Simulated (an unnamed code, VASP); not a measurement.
# Te2Pt: VASP beside the unnamed code

One calculation is typed for both programs; each brings its own data sets. How far apart do they land? The cell is taken from a series of runs on this material, whose earlier steps may have relaxed, scaled, displaced or heated it; both programs get it as it stands.

Method: plane waves, with VASP 6.6.1 beside it; PBE, in the unnamed code.

### Step 1. The structure

The cell holds 3 atoms: 1 Pt and 2 Te. Its edges and angles: a = 3.865 Å, b = 3.894 Å, c = 31.000 Å, α = 90.0°, β = 90.0°, γ = 119.8°. Vacuum lies along c.

### Step 2. VASP: zone-centre phonons, PBE

Second derivatives magnify differences that forces hide, and they need a tight electronic threshold.

Lines of VASP's logs that name or quote its potential files are left out.

File INCAR:

```
SYSTEM = Te2Pt
PREC = Accurate
ENCUT = 500
EDIFF = 1E-08
NELM = 120
ISMEAR = 1
SIGMA = 0.2
LREAL = .FALSE.
ALGO = Normal
GGA = PE
NBANDS = 17
LASPH = .TRUE.
LORBIT = 11
LWAVE = .FALSE.
LCHARG = .FALSE.
ISIF = 2
IBRION = 8
GGA_COMPAT = .FALSE.
NELMDL = -8
KPAR = 2
```

File POSCAR:

```
Te2Pt
1.0
    3.8645415981      0.0000000000      0.0000000000
   -1.9322707991      3.3805971697      0.0000000000
    0.0000000000      0.0000000000     31.0000000000
Pt Te
1 2
Direct
    0.3345965663      0.6691931325      0.3225806452
    0.6660350502      0.3320701004      0.3727580797
    0.6660350502      0.3320701004      0.2724032106
```

File KPOINTS:

```
Automatic mesh
0
Gamma
12 12 1
0 0 0
```

PAW data sets: Pt and Te (PBE family, release 64).

Started as:

```
$ mpirun -np 2 vasp_std
```

Numbers of over 12 decimals in the logs are rounded to 6 here.

The program printed:

```text
[banner, memory and clock lines left out]
running    2 mpi-ranks, on    1 nodes
 distrk:  each k-point on    1 cores,    2 groups
 distr:  one band on    1 cores,    1 groups

 POSCAR found type information on POSCAR PtTe
 POSCAR found :  2 types and       3 ions
 LDA part: xc-table for (Slater+PW92), standard interpolation
 POSCAR, INCAR and KPOINTS ok, starting setup
 FFT: planning ... GRIDC
 FFT: planning ... GRID_SOFT
 FFT: planning ... GRID
 WAVECAR not read
 entering main loop
       N       E                     dE             d eps       ncg     rms          rms(c)
DAV:   1     0.159094016601E+03    0.15909E+03   -0.62965E+03  1462   0.856E+02
DAV:   2     0.521554993281E+01   -0.15388E+03   -0.14638E+03  2475   0.145E+02
DAV:   3    -0.125902250810E+02   -0.17806E+02   -0.17634E+02  1851   0.606E+01
DAV:   4    -0.129188047753E+02   -0.32858E+00   -0.32775E+00  2107   0.994E+00
DAV:   5    -0.129245350919E+02   -0.57303E-02   -0.57301E-02  2319   0.121E+00
DAV:   6    -0.129245890380E+02   -0.53946E-04   -0.53945E-04  2249   0.976E-02
DAV:   7    -0.129245912906E+02   -0.22525E-05   -0.22524E-05  2338   0.162E-02
DAV:   8    -0.129245913382E+02   -0.47683E-07   -0.47675E-07  2289   0.184E-03    0.131E+01
DAV:   9    -0.127019348916E+02    0.22266E+00   -0.14198E+00  1492   0.930E+00    0.809E+00
DAV:  10    -0.127419786538E+02   -0.40044E-01   -0.12874E+00  1770   0.963E+00    0.274E+00
DAV:  11    -0.125872322696E+02    0.15475E+00   -0.55829E-01  1644   0.613E+00    0.396E-01
DAV:  12    -0.125897221518E+02   -0.24899E-02   -0.38144E-02  1940   0.113E+00    0.288E-01
DAV:  13    -0.125890435965E+02    0.67856E-03   -0.24788E-03  1903   0.390E-01    0.125E-01
DAV:  14    -0.125890432217E+02    0.37481E-06   -0.94637E-05  1990   0.672E-02    0.668E-02
[...]
DAV:  24    -0.125891758343E+02   -0.82507E-06   -0.35696E-08  1465   0.599E-04    0.591E-04
DAV:  25    -0.125891761393E+02   -0.30497E-06   -0.27939E-09  1508   0.327E-04    0.205E-04
DAV:  26    -0.125891763011E+02   -0.16186E-06   -0.36742E-09  1387   0.331E-04    0.239E-04
DAV:  27    -0.125891763602E+02   -0.59123E-07    0.17944E-10  1522   0.771E-05    0.118E-04
DAV:  28    -0.125891764532E+02   -0.92911E-07   -0.13310E-09  1465   0.183E-04    0.128E-04
DAV:  29    -0.125891764714E+02   -0.18262E-07    0.32742E-10  1535   0.820E-05    0.683E-05
DAV:  30    -0.125891764936E+02   -0.22153E-07    0.17814E-10  1457   0.122E-04    0.308E-05
DAV:  31    -0.125891764982E+02   -0.46566E-08    0.41066E-10  1431   0.247E-05
   1 F= -.12589176E+02 E0= -.12588039E+02  d E =-.341137E-02
 Linear response reoptimize wavefunctions to high precision
DAV:   1    -0.125891765025E+02   -0.42935E-08    0.41120E-10  1136   0.134E-05
DAV:   2    -0.125891765024E+02    0.91859E-10    0.41731E-10  1325   0.410E-06
 Linear response DOF=           6
 Linear response progress:
  Degree of freedom:   1/  6
       N       E                     dE             d eps       ncg     rms          rms(c)
RMM:   1    -0.259102879784E+00   -0.25910E+00   -0.27534E-01  4576   0.327E+00
RMM:   2    -0.254842212046E+00    0.42607E-02   -0.62234E-03  3862   0.461E-01    0.164E-01
RMM:   3    -0.254974202383E+00   -0.13199E-03   -0.27632E-04  3822   0.106E-01    0.100E-01
RMM:   4    -0.255597983946E+00   -0.62378E-03   -0.42247E-04  3986   0.116E-01    0.182E-02
RMM:   5    -0.255530148697E+00    0.67835E-04   -0.24321E-05  4015   0.309E-02    0.792E-03
RMM:   6    -0.255513930676E+00    0.16218E-04   -0.36847E-06  4100   0.106E-02    0.169E-03
RMM:   7    -0.255502469554E+00    0.11461E-04   -0.46564E-07  4278   0.466E-03    0.102E-03
RMM:   8    -0.255494168691E+00    0.83009E-05   -0.50750E-08  4260   0.127E-03    0.373E-04
RMM:   9    -0.255490943709E+00    0.32250E-05   -0.33161E-07  4397   0.603E-04    0.128E-04
RMM:  10    -0.255490576538E+00    0.36717E-06    0.73128E-07  4308   0.234E-04    0.286E-05
RMM:  11    -0.255490857044E+00   -0.28051E-06   -0.79851E-08  4575   0.677E-05    0.145E-05
RMM:  12    -0.255491073005E+00   -0.21596E-06   -0.91126E-08  4391   0.313E-05    0.338E-06
RMM:  13    -0.255491122385E+00   -0.49380E-07   -0.21693E-08  4641   0.135E-05    0.127E-06
RMM:  14    -0.255491109253E+00    0.13132E-07   -0.20008E-08  4113   0.782E-06    0.444E-07
RMM:  15    -0.255491111400E+00   -0.21475E-08   -0.84497E-10  3356   0.673E-06    0.193E-07
 first order change of Fermi-energy  -0.15589E-03
 force on displaced ion       1 direction 1 :  -5.614  -0.026   0.000
 Linear response progress:
  Degree of freedom:   2/  6
       N       E                     dE             d eps       ncg     rms          rms(c)
RMM:   1    -0.259173675651E+00   -0.25917E+00   -0.27548E-01  2680   0.327E+00
RMM:   2    -0.254924348118E+00    0.42493E-02   -0.63299E-03  2241   0.463E-01    0.164E-01
RMM:   3    -0.255064427016E+00   -0.14008E-03   -0.27100E-04  2214   0.105E-01    0.101E-01
RMM:   4    -0.255686841693E+00   -0.62241E-03   -0.40712E-04  2339   0.114E-01    0.179E-02
RMM:   5    -0.255620776316E+00    0.66065E-04   -0.22929E-05  2389   0.295E-02    0.811E-03
RMM:   6    -0.255600312983E+00    0.20463E-04   -0.45943E-06  2421   0.114E-02    0.180E-03
RMM:   7    -0.255591568529E+00    0.87445E-05   -0.44007E-07  2528   0.445E-03    0.106E-03
RMM:   8    -0.255584004219E+00    0.75643E-05   -0.18927E-07  2548   0.127E-03    0.572E-04
[...]
RMM:  14    -0.255578586608E+00    0.98042E-07    0.39698E-09  2659   0.233E-05    0.235E-06
RMM:  15    -0.255578557456E+00    0.29152E-07    0.53536E-09  2675   0.153E-05    0.273E-06
RMM:  16    -0.255578566359E+00   -0.89033E-08    0.18812E-09  2422   0.933E-06    0.155E-06
 first order change of Fermi-energy  -0.16528E-01
 force on displaced ion       1 direction 2 :   0.000  -5.537   0.000
 Linear response progress:
  Degree of freedom:   3/  6
       N       E                     dE             d eps       ncg     rms          rms(c)
RMM:   1    -0.287165139877E+00   -0.28717E+00   -0.26130E-01  2736   0.320E+00
RMM:   2    -0.282274394911E+00    0.48907E-02   -0.63364E-03  2278   0.492E-01    0.197E-01
RMM:   3    -0.282408042421E+00   -0.13365E-03   -0.47519E-04  2505   0.115E-01    0.115E-01
RMM:   4    -0.282562704112E+00   -0.15466E-03   -0.26626E-04  2517   0.679E-02    0.714E-02
RMM:   5    -0.282822950643E+00   -0.26025E-03   -0.13726E-04  2553   0.562E-02    0.772E-03
RMM:   6    -0.282810922638E+00    0.12028E-04   -0.36932E-06  2526   0.115E-02    0.498E-03
RMM:   7    -0.282787987166E+00    0.22935E-04   -0.22836E-06  2529   0.800E-03    0.138E-03
RMM:   8    -0.282790933727E+00   -0.29466E-05   -0.34288E-07  2543   0.321E-03    0.953E-04
RMM:   9    -0.282786491726E+00    0.44420E-05   -0.38797E-08  2595   0.101E-03    0.388E-04
RMM:  10    -0.282786298962E+00    0.19276E-06    0.22557E-09  2585   0.549E-04    0.166E-04
RMM:  11    -0.282786855304E+00   -0.55634E-06    0.77418E-08  2634   0.283E-04    0.477E-05
RMM:  12    -0.282786895592E+00   -0.40288E-07    0.28189E-07  2709   0.834E-05    0.360E-05
RMM:  13    -0.282786898078E+00   -0.24857E-08    0.92003E-08  2710   0.808E-05    0.164E-05
 first order change of Fermi-energy  -0.22273E-03
 force on displaced ion       1 direction 3 :  -0.000   0.000  -5.161
 Linear response progress:
  Degree of freedom:   4/  6
       N       E                     dE             d eps       ncg     rms          rms(c)
RMM:   1    -0.408856219847E-01   -0.40886E-01    0.29067E-02  6210   0.103E+00
RMM:   2    -0.403210729391E-01    0.56455E-03   -0.18195E-03  4120   0.220E-01    0.744E-02
RMM:   3    -0.402370820458E-01    0.83991E-04   -0.11543E-04  4086   0.592E-02    0.473E-02
RMM:   4    -0.401621045013E-01    0.74978E-04   -0.24168E-05  4248   0.271E-02    0.157E-02
RMM:   5    -0.401426701139E-01    0.19434E-04   -0.22807E-06  4410   0.876E-03    0.441E-03
RMM:   6    -0.401413020517E-01    0.13681E-05   -0.25440E-07  4465   0.326E-03    0.159E-03
RMM:   7    -0.401410874474E-01    0.21460E-06    0.97237E-08  4519   0.798E-04    0.917E-04
RMM:   8    -0.401407109283E-01    0.37652E-06   -0.15209E-07  4454   0.530E-04    0.182E-04
RMM:   9    -0.401406360158E-01    0.74912E-07    0.87634E-08  4519   0.215E-04    0.833E-05
RMM:  10    -0.401406267244E-01    0.92914E-08   -0.14288E-09  4543   0.581E-05    0.358E-05
 first order change of Fermi-energy  -0.15555E-03
 force on displaced ion       2 direction 1 :  -3.258  -0.005   0.001
 Linear response progress:
  Degree of freedom:   5/  6
       N       E                     dE             d eps       ncg     rms          rms(c)
RMM:   1    -0.411387774637E-01   -0.41139E-01    0.29222E-02  3594   0.103E+00
RMM:   2    -0.405164499462E-01    0.62233E-03   -0.18252E-03  2381   0.222E-01    0.757E-02
RMM:   3    -0.404355904718E-01    0.80859E-04   -0.11012E-04  2362   0.603E-02    0.483E-02
RMM:   4    -0.403647066508E-01    0.70884E-04   -0.20026E-05  2494   0.275E-02    0.162E-02
RMM:   5    -0.403469983787E-01    0.17708E-04   -0.21002E-06  2574   0.922E-03    0.486E-03
RMM:   6    -0.403459019525E-01    0.10964E-05   -0.58493E-07  2599   0.374E-03    0.302E-03
RMM:   7    -0.403452587947E-01    0.64316E-06   -0.41217E-07  2595   0.187E-03    0.107E-03
RMM:   8    -0.403448376965E-01    0.42110E-06   -0.73384E-08  2617   0.596E-04    0.184E-04
RMM:   9    -0.403447368376E-01    0.10086E-06    0.62126E-08  2637   0.279E-04    0.801E-05
RMM:  10    -0.403447123625E-01    0.24475E-07    0.14481E-08  2630   0.938E-05    0.515E-05
RMM:  11    -0.403446752129E-01    0.37150E-07    0.21549E-09  2595   0.616E-05    0.290E-05
RMM:  12    -0.403446996593E-01   -0.24446E-07   -0.14250E-08  2698   0.212E-05    0.669E-06
RMM:  13    -0.403447130350E-01   -0.13376E-07    0.15852E-08  2595   0.220E-05    0.522E-06
RMM:  14    -0.403447129796E-01    0.55425E-10    0.34863E-08  2624   0.941E-06    0.297E-06
 first order change of Fermi-energy   0.83051E-02
 force on displaced ion       2 direction 2 :   0.000  -3.243   0.008
 Linear response progress:
  Degree of freedom:   6/  6
       N       E                     dE             d eps       ncg     rms          rms(c)
RMM:   1    -0.759055322528E-01   -0.75906E-01    0.35573E-02  3398   0.102E+00
RMM:   2    -0.755823102675E-01    0.32322E-03   -0.17154E-03  2354   0.225E-01    0.197E-01
RMM:   3    -0.754226529414E-01    0.15966E-03   -0.26528E-04  2557   0.815E-02    0.124E-01
RMM:   4    -0.754161304487E-01    0.65225E-05   -0.31371E-04  2606   0.700E-02    0.744E-02
RMM:   5    -0.752948782998E-01    0.12125E-03   -0.93793E-05  2575   0.410E-02    0.156E-02
RMM:   6    -0.752958893860E-01   -0.10111E-05   -0.30872E-06  2549   0.939E-03    0.108E-02
RMM:   7    -0.753020998247E-01   -0.62104E-05   -0.23682E-06  2597   0.839E-03    0.367E-03
RMM:   8    -0.753009842517E-01    0.11156E-05   -0.54767E-07  2601   0.435E-03    0.928E-04
RMM:   9    -0.753016780299E-01   -0.69378E-06    0.66574E-08  2603   0.104E-03    0.585E-04
RMM:  10    -0.753028301415E-01   -0.11521E-05    0.54586E-08  2620   0.507E-04    0.302E-04
RMM:  11    -0.753041237595E-01   -0.12936E-05    0.70408E-08  2617   0.289E-04    0.136E-04
RMM:  12    -0.753059065906E-01   -0.17828E-05    0.49313E-09  2666   0.341E-04    0.106E-04
RMM:  13    -0.753065682995E-01   -0.66171E-06   -0.20799E-07  2726   0.176E-04    0.835E-05
RMM:  14    -0.753072750168E-01   -0.70672E-06   -0.46876E-08  2706   0.139E-04    0.348E-05
RMM:  15    -0.753073343418E-01   -0.59325E-07   -0.23882E-07  2791   0.823E-05    0.225E-05
RMM:  16    -0.753073513456E-01   -0.17004E-07   -0.65114E-08  2751   0.360E-05    0.121E-05
RMM:  17    -0.753073632695E-01   -0.11924E-07   -0.35285E-08  2838   0.441E-05    0.564E-06
RMM:  18    -0.753073659392E-01   -0.26697E-08   -0.49730E-08  2574   0.184E-05    0.298E-06
 first order change of Fermi-energy  -0.10539E+01
 force on displaced ion       2 direction 3 :   0.000  -0.016  -7.027
 Linear response finished
```

From OUTCAR (step 2):

```text
ion  position               nearest neighbor table
   1  0.335  0.669  0.323-   2 2.73   3 2.73   2 2.73   2 2.73   3 2.73   3 2.73
   2  0.666  0.332  0.373-   1 2.73   1 2.73   1 2.73   3 3.11
   3  0.666  0.332  0.272-   1 2.73   1 2.73   1 2.73   2 3.11

  LATTYP: Found a base centered orthorhombic cell.
 ALAT       =     3.8645415981
 B/A-ratio  =     1.7495462703
 C/A-ratio  =     8.0216499714

 Subroutine GETGRP returns: Found  4 space group operations
 (whereof  2 operations were pure point group operations)

The static configuration has the point symmetry C_1h.
 The point group associated with its full space group is C_2v.

 Found     43 irreducible k-points:

   k-points           NKPTS =     43   k-points in BZ     NKDIM =     43   number of bands    NBANDS=     17

   dimension x,y,z NGX =    28 NGY =   28 NGZ =  240
   dimension x,y,z NGXF=    56 NGYF=   56 NGZF=  480

   ENCUT  =  500.0 eV  36.75 Ry    6.06 a.u.   7.05  7.10 56.52*2*pi/ulx,y,z

   NELECT =      22.0000    total number of electrons

 k-points in reciprocal lattice and weights: Automatic mesh
   0.00000000  0.00000000  0.00000000       0.007
   0.08333333  0.00000000  0.00000000       0.028
   0.16666667  0.00000000  0.00000000       0.028
   0.25000000  0.00000000  0.00000000       0.028
   0.33333333 -0.00000000  0.00000000       0.028
   0.41666667  0.00000000  0.00000000       0.028
   0.50000000  0.00000000  0.00000000       0.014
   0.00000000  0.08333333  0.00000000       0.014
   0.08333333  0.08333333  0.00000000       0.028
[...]
0.16666667  0.41666667  0.00000000       0.014
   0.00000000  0.50000000  0.00000000       0.007

 average (electrostatic) potential at core
       1 -76.2628       2 -97.1582       3 -97.1582

  Total        0.3121679      0.0548655     -0.0747229     -0.0000000      0.0000000      0.0000000
  in kB        1.2349396      0.2170486     -0.2956046     -0.0000000      0.0000000      0.0000000
  external PRESSURE =       0.3854612 kB  Pullay stress =       0.0000000 kB

  energy-cutoff  :      500.00
  volume of cell :      405.00
      direct lattice vectors                 reciprocal lattice vectors
     3.864541598  0.000000000  0.000000000     0.258762902  0.147902863  0.000000000
    -1.932270799  3.380597170  0.000000000     0.000000000  0.295805726  0.000000000
     0.000000000  0.000000000 31.000000000     0.000000000  0.000000000  0.032258065

 POSITION                                       TOTAL-FORCE (eV/Angst)
 -----------------------------------------------------------------------------------
      0.00000      2.26227     10.00000         0.000000     -0.000728      0.000000
      1.93227      1.12260     11.55550        -0.000000      0.000364     -0.019529
      1.93227      1.12260      8.44450        -0.000000      0.000364      0.019529
 -----------------------------------------------------------------------------------
    total drift:                                0.000000      0.000395      0.000007

 Eigenvectors and eigenvalues of the dynamical matrix
 ----------------------------------------------------

   1 f  =    4.687817 THz    29.454421 2PiTHz  156.368735 cm-1    19.387244 meV
             X         Y         Z           dx          dy          dz
      0.000000  2.262272 10.000000     0.000000   -0.010382    0.000000
      1.932271  1.122595 11.555500    -0.000000    0.006603   -0.707038
      1.932271  1.122595  8.444500    -0.000000    0.006603    0.707038

   2 f  =    3.522315 THz    22.131360 2PiTHz  117.491790 cm-1    14.567119 meV
             X         Y         Z           dx          dy          dz
      0.000000  2.262272 10.000000     0.752949   -0.000000    0.000000
      1.932271  1.122595 11.555500    -0.465332    0.000000    0.000000
      1.932271  1.122595  8.444500    -0.465332    0.000000   -0.000000

   3 f  =    3.496872 THz    21.971496 2PiTHz  116.643099 cm-1    14.461895 meV
             X         Y         Z           dx          dy          dz
      0.000000  2.262272 10.000000    -0.000000   -0.753085    0.000000
      1.932271  1.122595 11.555500     0.000000    0.465118    0.009873
      1.932271  1.122595  8.444500     0.000000    0.465118   -0.009873

   4 f  =    3.378839 THz    21.229872 2PiTHz  112.705940 cm-1    13.973749 meV
             X         Y         Z           dx          dy          dz
      0.000000  2.262272 10.000000    -0.000000    0.000000    0.752229
      1.932271  1.122595 11.555500     0.000000   -0.027020   -0.465130
      1.932271  1.122595  8.444500    -0.000000    0.027020   -0.465130

   5 f  =    2.669248 THz    16.771381 2PiTHz   89.036537 cm-1    11.039119 meV
             X         Y         Z           dx          dy          dz
      0.000000  2.262272 10.000000     0.000000   -0.000000   -0.028665
      1.932271  1.122595 11.555500     0.000000   -0.706590    0.017868
      1.932271  1.122595  8.444500    -0.000000    0.706590    0.017868

   6 f  =    2.666208 THz    16.752276 2PiTHz   88.935113 cm-1    11.026544 meV
             X         Y         Z           dx          dy          dz
      0.000000  2.262272 10.000000    -0.000000    0.000000   -0.000000
      1.932271  1.122595 11.555500    -0.707107   -0.000000    0.000000
      1.932271  1.122595  8.444500     0.707107    0.000000    0.000000

   7 f/i=    0.000501 THz     0.003150 2PiTHz    0.016725 cm-1     0.002074 meV
             X         Y         Z           dx          dy          dz
      0.000000  2.262272 10.000000     0.000000    0.000000   -0.658278
      1.932271  1.122595 11.555500     0.000000   -0.000108   -0.532292
      1.932271  1.122595  8.444500     0.000000    0.000108   -0.532292

   8 f/i=    0.000620 THz     0.003896 2PiTHz    0.020684 cm-1     0.002565 meV
             X         Y         Z           dx          dy          dz
      0.000000  2.262272 10.000000     0.658078   -0.000000    0.000000
      1.932271  1.122595 11.555500     0.532416   -0.000000    0.000000
      1.932271  1.122595  8.444500     0.532416   -0.000000    0.000000

   9 f/i=    0.001953 THz     0.012274 2PiTHz    0.065159 cm-1     0.008079 meV
             X         Y         Z           dx          dy          dz
      0.000000  2.262272 10.000000     0.000000    0.657842    0.000000
      1.932271  1.122595 11.555500     0.000000    0.532562    0.000144
      1.932271  1.122595  8.444500     0.000000    0.532562   -0.000144

 ELASTIC MODULI CONTR FROM IONIC RELAXATION (kBar)
 Direction    XX          YY          ZZ          XY          YZ          ZX
 --------------------------------------------------------------------------------
 XX        -110.8307    -48.6634   -131.2770      0.0000     -0.0000     -0.0000
 YY         -48.6634   -117.2759   -136.4286      0.0000      0.0000     -0.0000
 ZZ        -131.2770   -136.4286   -220.2182      0.0000      0.0000     -0.0000
 XY           0.0000      0.0000      0.0000    -32.7873      0.0000      0.0000
 YZ           0.0000      0.0000      0.0000      0.0000    -65.4057      0.0000
 ZX          -0.0000     -0.0000     -0.0000      0.0000      0.0000    -64.6980
 --------------------------------------------------------------------------------
```

(Part 1 of 2 ends here.)

[Lines on the potential files, build, host, timing and source positions are cut from VASP's logs without a mark.]

[Logs are printed without paths, hosts, clocks, repeated set-up lines and the standing remarks that a program may print on its own settings, such as how far it seeks lower states.]

[Hosts, paths, dates, database ids (printed as entryN), source tags and the programs' standing remarks are cut or masked in the printed files.]

[VASP runs that did not converge can be left out without a line of their own.]
